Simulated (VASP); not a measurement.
Computed with PBE GGA, VASP's PBE PAW potentials (set 64) (plane waves; VASP).

A VASP calculation is set up with these files.

KPOINTS:
```
Automatic mesh
0
G
  6 6 6
```

**INCAR**
```
SYSTEM = SnTe
PREC = Accurate; ENCUT = 520; LREAL = .FALSE.
LASPH = .TRUE.
EDIFF = 1E-6; NELM = 100; ALGO = Normal
LMAXMIX = 4
ISMEAR = 0; SIGMA = 0.05
GGA = PE
LWAVE = .TRUE.; LCHARG = .FALSE.
```

### POSCAR
```
SnTe
4.3898660
  0.0000000000   0.7071068323   0.7071068323
  0.7071068323   0.0000000000   0.7071068323
  0.7071068323   0.7071068323   0.0000000000
Sn Te
1 1
Cart
  0.0000000000   0.0000000000   0.0000000000
  0.7071068323   0.7071068323   0.7071068323
```

POTCAR, in this order: Sn_d Te (PBE.64 set). Program: vasp_std.

What VASP printed:

File OUTCAR:
```
 ion  position               nearest neighbor table
   1  0.000  0.000  0.000-   2 3.10   2 3.10   2 3.10   2 3.10   2 3.10   2 3.10
   2  0.500  0.500  0.500-   1 3.10   1 3.10   1 3.10   1 3.10   1 3.10   1 3.10
  LATTYP: Found a face centered cubic cell.
 ALAT       =     6.2082084828
 Subroutine PRICEL returns:
 Original cell was already a primitive cell.
 Subroutine GETGRP returns: Found 48 space group operations
The static configuration has the point symmetry O_h .
The dynamic configuration has the point symmetry O_h .
 Subroutine INISYM returns: Found 48 space group operations
 Subroutine IBZKPT returns following result:
 Found     16 irreducible k-points:

 Following reciprocal coordinates:
            Coordinates               Weight
  0.000000  0.000000  0.000000      1.000000
  0.166667  0.000000  0.000000      8.000000
  0.333333  0.000000  0.000000      8.000000
  0.500000  0.000000  0.000000      4.000000
  0.166667  0.166667  0.000000      6.000000
  0.333333  0.166667  0.000000     24.000000
  0.500000  0.166667  0.000000     24.000000
 -0.333333  0.166667  0.000000     24.000000
 -0.166667  0.166667  0.000000     12.000000
  0.333333  0.333333  0.000000      6.000000
  0.500000  0.333333  0.000000     24.000000
 -0.333333  0.333333  0.000000     12.000000
  0.500000  0.500000  0.000000      3.000000
  0.500000  0.333333  0.166667     24.000000
 -0.333333  0.333333  0.166667     24.000000
 -0.333333  0.500000  0.166667     12.000000
   k-points           NKPTS =     16   k-points in BZ     NKDIM =     16   number of bands    NBANDS=     14
   number of dos      NEDOS =    301   number of ions     NIONS =      2
   total plane-waves  NPLWV =  46656
   dimension x,y,z NGX =    36 NGY =   36 NGZ =   36
   dimension x,y,z NGXF=    72 NGYF=   72 NGZF=   72
   ions per type =               1   1
   PREC   = accura    normal or accurate (medium, high low for compatibility)
   ISTART =      0    job   : 0-new  1-cont  2-samecut
   ICHARG =      2    charge: 1-file 2-atom 10-const
   ISPIN  =      1    spin polarized calculation?
   LNONCOLLINEAR =      F non collinear calculations
   LSORBIT =      F    spin-orbit coupling
   INIWAV =      1    electr: 0-lowe 1-rand  2-diag
   ENCUT  =  520.0 eV  38.22 Ry    6.18 a.u.   8.16  8.16  8.16*2*pi/ulx,y,z
   NELM   =    100;   NELMIN=  2; NELMDL= -5     # of ELM steps
   EDIFF  = 0.1E-05   stopping-criterion for ELM
   LREAL  =      F    real-space projection
   NLSPLINE    = F    spline interpolate recip. space projectors
   LMAXMIX     =    4 max onsite mixed and CHGCAR
   VOSKOWN=      0    Vosko Wilk Nusair interpolation
   EDIFFG = 0.1E-04   stopping-criterion for IOM
   NSW    =      0    number of steps for IOM
   NBLOCK =      1;   KBLOCK =      1    inner block; outer block
   IBRION =     -1    ionic relax: 0-MD 1-quasi-New 2-CG
   NFREE  =      0    steps in history (QN), initial steepest desc. (CG)
   ISIF   =      2    stress and relaxation
   ISYM   =      2    0-nonsym 1-usesym 2-fastsym
   TEIN   =    0.0    initial temperature
   TEBEG  =    0.0;   TEEND  =   0.0 temperature during run
   SMASS  =  -3.00    Nose mass-parameter (am)
   PSTRESS=    0.0 pullay stress
   NELECT =      20.0000    total number of electrons
   EFERMI =   0.00;   METHOD = LEGACY
   ISMEAR =     0;   SIGMA  =   0.05  broadening in eV -4-tet -1-fermi 0-gaus
   IALGO  =     38    algorithm
   LDIAG  =      T    sub-space diagonalisation (order eigenvalues)
   IMIX   =      4    mixing-type and parameters
     AMIX     =   0.40;   BMIX     =  1.00
     AMIX_MAG =   1.60;   BMIX_MAG =  1.00
     AMIN     =   0.10
   GGA     = PE    functional components
   VOSKOWN =     0    Vosko Wilk Nusair interpolation
   LHFCALC =     F    Hartree Fock is set to
...
```

**OSZICAR**
```
       N       E                     dE             d eps       ncg     rms          rms(c)
DAV:   1     0.119029775807E+03    0.11903E+03   -0.98261E+03   448   0.166E+03
DAV:   2     0.211041263150E+01   -0.11692E+03   -0.11513E+03   484   0.363E+02
DAV:   3    -0.724238941916E+01   -0.93528E+01   -0.89309E+01   568   0.924E+01
DAV:   4    -0.751256303399E+01   -0.27017E+00   -0.27009E+00   528   0.170E+01
DAV:   5    -0.752420677995E+01   -0.11644E-01   -0.11644E-01   626   0.342E+00    0.582E+00
DAV:   6    -0.748256159960E+01    0.41645E-01   -0.97683E-02   586   0.262E+00    0.366E+00
DAV:   7    -0.748368097567E+01   -0.11194E-02   -0.51106E-02   546   0.143E+00    0.609E-01
DAV:   8    -0.748307422960E+01    0.60675E-03   -0.82044E-03   546   0.863E-01    0.209E-01
DAV:   9    -0.748322410298E+01   -0.14987E-03   -0.50387E-04   544   0.266E-01    0.713E-02
DAV:  10    -0.748321335447E+01    0.10749E-04   -0.61924E-05   576   0.958E-02    0.297E-02
DAV:  11    -0.748321493787E+01   -0.15834E-05   -0.15782E-05   484   0.435E-02    0.426E-03
DAV:  12    -0.748321519320E+01   -0.25533E-06   -0.12019E-06   308   0.165E-02
   1 F= -.74832152E+01 E0= -.74832132E+01  d E =-.395633E-05
```

### OUTCAR
```
------------------------ aborting loop because EDIFF is reached ----------------------------------------
  FORCE on cell =-STRESS in cart. coord.  units (eV):
  Direction    XX          YY          ZZ          XY          YZ          ZX
  --------------------------------------------------------------------------------------
  Total        1.7788031      1.7788031      1.7788031     -0.0000000      0.0000000      0.0000000
  in kB       47.6430515     47.6430515     47.6430515     -0.0000000      0.0000000      0.0000000
  external PRESSURE =      47.6430515 kB  Pullay stress =       0.0000000 kB
  volume of cell :       59.82
      direct lattice vectors                 reciprocal lattice vectors
     0.000000000  3.104104241  3.104104241    -0.161077065  0.161077065  0.161077065
     3.104104241  0.000000000  3.104104241     0.161077065 -0.161077065  0.161077065
     3.104104241  3.104104241  0.000000000     0.161077065  0.161077065 -0.161077065
 POSITION                                       TOTAL-FORCE (eV/Angst)
 -----------------------------------------------------------------------------------
      0.00000      0.00000      0.00000         0.000000     -0.000000      0.000000
      3.10410      3.10410      3.10410        -0.000000      0.000000     -0.000000
 -----------------------------------------------------------------------------------
    total drift:                               -0.000000      0.000000      0.000000
  FREE ENERGIE OF THE ION-ELECTRON SYSTEM (eV)
  ---------------------------------------------------
  free  energy   TOTEN  =        -7.4832151932 eV

  energy  without entropy=       -7.4832112369  energy(sigma->0) =       -7.48321322
```
(Selected blocks of OUTCAR.)

The compound is SnTe in the rock salt structure, which distorts at low temperature. The cell is held fixed and isn't at its PBE equilibrium volume: it is compressed, which shows in the pressure of about 48 kB.
